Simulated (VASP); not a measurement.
Level of theory: PBEsol GGA, VASP's PBE PAW potentials (set 64) (plane waves; VASP).

The input files of a VASP run:

**INCAR**
```
SYSTEM  =  PbI2
PREC  =  Accurate; ENCUT  =  480; LREAL  =  .FALSE.
LASPH  =  .TRUE.
EDIFF  =  1E-7; NELM  =  100; ALGO  =  Normal
LMAXMIX  =  4
ISMEAR  =  0; SIGMA  =  0.05
GGA  =  PS
IBRION  =  2; NSW  =  40; ISIF  =  3
EDIFFG  =  -0.01; PSTRESS  =  20
LWAVE  =  .FALSE.; LCHARG  =  .FALSE.
```

### POSCAR
```
PbI2
1
    2.2693819716    -3.9306850332    -0.0000000000
    2.2693819716     3.9306850332    -0.0000000000
   -0.0000000000    -0.0000000000     7.0320761878
Pb I
1 2
Direct
  0.0000000000   0.0000000000   0.0000000000
  0.3333330000   0.6666670000   0.2655665691
  0.6666670000   0.3333330000   0.7344334309
```

**KPOINTS**
```
kpoints
0
Gamma
6 6 4
0 0 0
```

POTCAR, in this order: Pb_d I (PBE.64 set). Program: vasp_std.

Output of the run:

**OSZICAR**
```
...
DAV:   7    -0.929226585183E+01    0.66640E-06   -0.10270E-06   904   0.583E-03    0.872E-04
DAV:   8    -0.929226582272E+01    0.29113E-07   -0.98180E-08   528   0.332E-03
   4 F= -.78320264E+01 E0= -.78320264E+01  d E =-.959008E-02
       N       E                     dE             d eps       ncg     rms          rms(c)
DAV:   1    -0.936235048391E+01   -0.70085E-01   -0.61605E+00   914   0.269E+01    0.160E+00
DAV:   2    -0.930066457296E+01    0.61686E-01   -0.31518E-01  1012   0.691E+00    0.615E-01
DAV:   3    -0.928517588728E+01    0.15489E-01   -0.60190E-02  1110   0.336E+00    0.269E-01
DAV:   4    -0.928516383513E+01    0.12052E-04   -0.18514E-03   950   0.313E-01    0.200E-01
DAV:   5    -0.928513493612E+01    0.28899E-04   -0.48841E-04   994   0.174E-01    0.777E-02
DAV:   6    -0.928514651287E+01   -0.11577E-04   -0.55991E-05  1176   0.516E-02    0.280E-02
DAV:   7    -0.928514416972E+01    0.23431E-05   -0.98238E-06   892   0.187E-02    0.376E-03
DAV:   8    -0.928514405442E+01    0.11530E-06   -0.10999E-06   960   0.108E-02    0.216E-03
DAV:   9    -0.928514403609E+01    0.18327E-07   -0.16215E-07   696   0.281E-03
   5 F= -.78544187E+01 E0= -.78544187E+01  d E =-.319824E-01
       N       E                     dE             d eps       ncg     rms          rms(c)
DAV:   1    -0.955164699262E+01   -0.26650E+00   -0.24824E+01   914   0.531E+01    0.340E+00
DAV:   2    -0.929712142839E+01    0.25453E+00   -0.13511E+00  1022   0.143E+01    0.120E+00
DAV:   3    -0.923630491890E+01    0.60817E-01   -0.22830E-01  1096   0.660E+00    0.605E-01
DAV:   4    -0.923605386344E+01    0.25106E-03   -0.90158E-03   950   0.691E-01    0.426E-01
DAV:   5    -0.923597187492E+01    0.81989E-04   -0.17035E-03   942   0.352E-01    0.174E-01
DAV:   6    -0.923600696737E+01   -0.35092E-04   -0.29284E-04  1276   0.138E-01    0.558E-02
DAV:   7    -0.923599909472E+01    0.78726E-05   -0.38774E-05   898   0.386E-02    0.102E-02
DAV:   8    -0.923599828241E+01    0.81231E-06   -0.45010E-06  1096   0.202E-02    0.435E-03
DAV:   9    -0.923599843893E+01   -0.15652E-06   -0.65099E-07   892   0.638E-03    0.178E-03
DAV:  10    -0.923599859626E+01   -0.15733E-06   -0.50326E-08   472   0.226E-03    0.835E-04
DAV:  11    -0.923599871082E+01   -0.11456E-06   -0.39497E-08   506   0.150E-03    0.524E-04
DAV:  12    -0.923599867802E+01    0.32804E-07   -0.50485E-09   438   0.639E-04
   6 F= -.78631039E+01 E0= -.78631039E+01  d E =-.406676E-01
       N       E                     dE             d eps       ncg     rms          rms(c)
DAV:   1    -0.930334503497E+01   -0.67346E-01   -0.34084E+00   914   0.209E+01    0.116E+00
DAV:   2    -0.926980731176E+01    0.33538E-01   -0.16619E-01   998   0.502E+00    0.491E-01
DAV:   3    -0.926069762598E+01    0.91097E-02   -0.33757E-02  1102   0.251E+00    0.176E-01
DAV:   4    -0.926060716707E+01    0.90459E-04   -0.95876E-04  1038   0.250E-01    0.157E-01
DAV:   5    -0.926055715609E+01    0.50011E-04   -0.20220E-04  1082   0.960E-02    0.710E-02
DAV:   6    -0.926055610004E+01    0.10560E-05   -0.30385E-05  1194   0.401E-02    0.137E-02
DAV:   7    -0.926055731150E+01   -0.12115E-05   -0.45088E-06   894   0.113E-02    0.236E-03
DAV:   8    -0.926055755460E+01   -0.24310E-06   -0.32330E-07   928   0.477E-03    0.862E-04
DAV:   9    -0.926055770496E+01   -0.15036E-06   -0.54101E-08   518   0.250E-03    0.470E-04
DAV:  10    -0.926055769368E+01    0.11284E-07   -0.16758E-08   446   0.184E-03
   7 F= -.78663451E+01 E0= -.78663451E+01  d E =-.439088E-01
       N       E                     dE             d eps       ncg     rms          rms(c)
DAV:   1    -0.925868147868E+01    0.18762E-02   -0.48576E-02   912   0.245E+00    0.140E-01
DAV:   2    -0.925819125510E+01    0.49022E-03   -0.24051E-03  1006   0.606E-01    0.565E-02
DAV:   3    -0.925806546404E+01    0.12579E-03   -0.48450E-04  1100   0.302E-01    0.230E-02
DAV:   4    -0.925806605457E+01   -0.59052E-06   -0.13637E-05   978   0.278E-02    0.189E-02
DAV:   5    -0.925806702052E+01   -0.96595E-06   -0.38113E-06   988   0.142E-02    0.717E-03
DAV:   6    -0.925806736492E+01   -0.34440E-06   -0.35861E-07   962   0.458E-03    0.186E-03
DAV:   7    -0.925806717769E+01    0.18724E-06   -0.61356E-08   452   0.154E-03    0.255E-04
DAV:   8    -0.925806714532E+01    0.32369E-07   -0.10046E-08   436   0.129E-03
   8 F= -.78664059E+01 E0= -.78664059E+01  d E =-.439696E-01
       N       E                     dE             d eps       ncg     rms          rms(c)
DAV:   1    -0.932950901824E+01   -0.71442E-01   -0.16953E+00  1076   0.182E+01    0.126E+00
DAV:   2    -0.928706374587E+01    0.42445E-01   -0.93188E-02  1104   0.424E+00    0.517E-01
DAV:   3    -0.927849373545E+01    0.85700E-02   -0.28555E-02  1106   0.218E+00    0.163E-01
DAV:   4    -0.927826817673E+01    0.22556E-03   -0.90912E-04  1206   0.298E-01    0.148E-01
DAV:   5    -0.927818748999E+01    0.80687E-04   -0.20841E-04  1268   0.192E-01    0.574E-02
DAV:   6    -0.927818139067E+01    0.60993E-05   -0.34907E-05   944   0.634E-02    0.483E-03
DAV:   7    -0.927818211528E+01   -0.72460E-06   -0.19087E-06   966   0.128E-02    0.242E-03
DAV:   8    -0.927818246600E+01   -0.35073E-06   -0.17308E-07   674   0.461E-03    0.620E-04
DAV:   9    -0.927818244120E+01    0.24801E-07   -0.25682E-08   446   0.222E-03
   9 F= -.78656757E+01 E0= -.78656757E+01  d E =0.730219E-03
       N       E                     dE             d eps       ncg     rms          rms(c)
DAV:   1    -0.928554420450E+01   -0.73617E-02   -0.60168E-01  1076   0.106E+01    0.768E-01
DAV:   2    -0.927006962546E+01    0.15475E-01   -0.34456E-02  1104   0.261E+00    0.308E-01
DAV:   3    -0.926705642019E+01    0.30132E-02   -0.10160E-02  1104   0.130E+00    0.102E-01
DAV:   4    -0.926698526232E+01    0.71158E-04   -0.33885E-04  1204   0.178E-01    0.876E-02
DAV:   5    -0.926696693723E+01    0.18325E-04   -0.77071E-05  1264   0.116E-01    0.339E-02
DAV:   6    -0.926696849196E+01   -0.15547E-05   -0.12328E-05   920   0.364E-02    0.291E-03
DAV:   7    -0.926696842458E+01    0.67383E-07   -0.68426E-07   970   0.777E-03
  10 F= -.78669964E+01 E0= -.78669964E+01  d E =-.590446E-03
       N       E                     dE             d eps       ncg     rms          rms(c)
DAV:   1    -0.927002510065E+01   -0.30566E-02   -0.19426E-01   866   0.319E+00    0.285E-01
DAV:   2    -0.926827010352E+01    0.17550E-02   -0.74599E-03  1042   0.841E-01    0.173E-01
DAV:   3    -0.926725539647E+01    0.10147E-02   -0.13678E-03  1020   0.432E-01    0.652E-02
DAV:   4    -0.926717439096E+01    0.81006E-04   -0.27550E-04  1176   0.192E-01    0.186E-02
DAV:   5    -0.926717556236E+01   -0.11714E-05   -0.24451E-05  1208   0.433E-02    0.815E-03
DAV:   6    -0.926717579156E+01   -0.22921E-06   -0.16589E-06   894   0.119E-02    0.319E-03
DAV:   7    -0.926717594077E+01   -0.14921E-06   -0.33602E-07   904   0.507E-03    0.132E-03
DAV:   8    -0.926717593492E+01    0.58490E-08   -0.16685E-08   436   0.147E-03
  11 F= -.78675259E+01 E0= -.78675259E+01  d E =-.529560E-03
       N       E                     dE             d eps       ncg     rms          rms(c)
DAV:   1    -0.927071164827E+01   -0.35357E-02   -0.25698E-01   866   0.367E+00    0.327E-01
DAV:   2    -0.926839853610E+01    0.23131E-02   -0.98114E-03  1002   0.955E-01    0.199E-01
DAV:   3    -0.926705887676E+01    0.13397E-02   -0.18112E-03  1002   0.484E-01    0.747E-02
DAV:   4    -0.926695305367E+01    0.10582E-03   -0.35118E-04  1170   0.217E-01    0.214E-02
DAV:   5    -0.926695460390E+01   -0.15502E-05   -0.32009E-05  1174   0.491E-02    0.937E-03
DAV:   6    -0.926695491330E+01   -0.30940E-06   -0.21193E-06   910   0.132E-02    0.370E-03
DAV:   7    -0.926695511806E+01   -0.20476E-06   -0.44737E-07   918   0.588E-03    0.155E-03
DAV:   8    -0.926695511039E+01    0.76743E-08   -0.21547E-08   442   0.172E-03
  12 F= -.78677253E+01 E0= -.78677253E+01  d E =-.728942E-03
```

OUTCAR:
```
------------------------ aborting loop because EDIFF is reached ----------------------------------------
  FORCE on cell =-STRESS in cart. coord.  units (eV):
  Direction    XX          YY          ZZ          XY          YZ          ZX
  --------------------------------------------------------------------------------------
  Total        1.3952442      1.3952444      1.3997469     -0.0000000     -0.0000000     -0.0000000
  in kB       19.9430316     19.9430344     20.0073916     -0.0000000     -0.0000000     -0.0000000
  external PRESSURE =      -0.0355141 kB  Pullay stress =      20.0000000 kB
  volume of cell :      112.09
      direct lattice vectors                 reciprocal lattice vectors
     2.196904402 -3.805150317 -0.000000000     0.227592971 -0.131400854 -0.000000000
     2.196904402  3.805150317  0.000000000     0.227592971  0.131400854  0.000000000
     0.000000000 -0.000000000  6.704349669    -0.000000000 -0.000000000  0.149156898
  FREE ENERGIE OF THE ION-ELECTRON SYSTEM (eV)
  ---------------------------------------------------
  free  energy   TOTEN  =        -9.2669551104 eV

  energy  without entropy=       -9.2669551104  energy(sigma->0) =       -9.26695511
  enthalpy is  TOTEN    =        -7.8677253209 eV   P V=        1.3992297894

 reached required accuracy - stopping structural energy minimisation
```
(Selected blocks of OUTCAR.)

### CONTCAR
```
PbI2
   1.00000000000000
     2.1969044017200861   -3.8051503170262491   -0.0000000000000001
     2.1969044017200861    3.8051503170262491    0.0000000000000001
     0.0000000000000000   -0.0000000000000001    6.7043496690420517
  Pb              I
     1     2
Direct
     1.0000000000000000    0.0000000000000000    1.0000000000000000
     0.3333330000000032    0.6666669999999968    0.2837473325107446
     0.6666669999999968    0.3333330000000032    0.7162526674892553
```

File OUTCAR:
```
 val. band max:        4.0681104967   @ k =   0.0000   0.0000   0.5000

 cond. band min:       5.9340932219   @ k =   0.0000   0.0000   0.5000


 Fermi energy:         4.2857199756

 k-point     1 :       0.0000    0.0000    0.0000
  band No.  band energies     occupation
      1     -12.3668      2.00000
      2     -12.3668      2.00000
      3     -12.3403      2.00000
      4     -12.3327      2.00000
      5     -12.3327      2.00000
      6      -8.9779      2.00000
      7      -7.9761      2.00000
      8      -3.5502      2.00000
      9       2.4010      2.00000
     10       2.6648      2.00000
     11       2.6648      2.00000
     12       2.7192      2.00000
     13       2.7192      2.00000
     14       2.8863      2.00000
     15       6.3213      0.00000
     16       7.1868      0.00000
     17       7.1869      0.00000
     18      10.4481      0.00000

 k-point     2 :       0.1667    0.0000    0.0000
  band No.  band energies     occupation
      1     -12.3801      2.00000
      2     -12.3611      2.00000
      3     -12.3384      2.00000
      4     -12.3342      2.00000
      5     -12.3313      2.00000
      6      -8.8261      2.00000
      7      -7.9063      2.00000
      8      -3.5603      2.00000
      9       1.1399      2.00000
     10       1.7958      2.00000
     11       2.1127      2.00000
     12       2.9888      2.00000
     13       3.1107      2.00000
     14       3.5789      2.00000
     15       6.5596      0.00000
     16       6.9544      0.00000
     17       7.2659      0.00000
     18       9.7611      0.00000

 k-point     3 :       0.3333    0.0000    0.0000
  band No.  band energies     occupation
      1     -12.4098      2.00000
      2     -12.3547      2.00000
      3     -12.3449      2.00000
      4     -12.3237      2.00000
      5     -12.3235      2.00000
      6      -8.4441      2.00000
      7      -7.8054      2.00000
      8      -3.7056      2.00000
      9       0.4434      2.00000
...
```

Energy and stress use the plane-wave basis of the starting cell. Without a dispersion term in the relaxation, distances and binding between the weakly bound layers, chains or molecules are unreliable, and so is what depends on them. Unless said otherwise, spin-orbit coupling is left out, though it shifts the bands of the heavy elements here.

The compound is PbI2 in the 1T layered structure. This run relaxes it under an external pressure of 2 GPa. Symmetry was kept, so distortions that lower it aren't found.
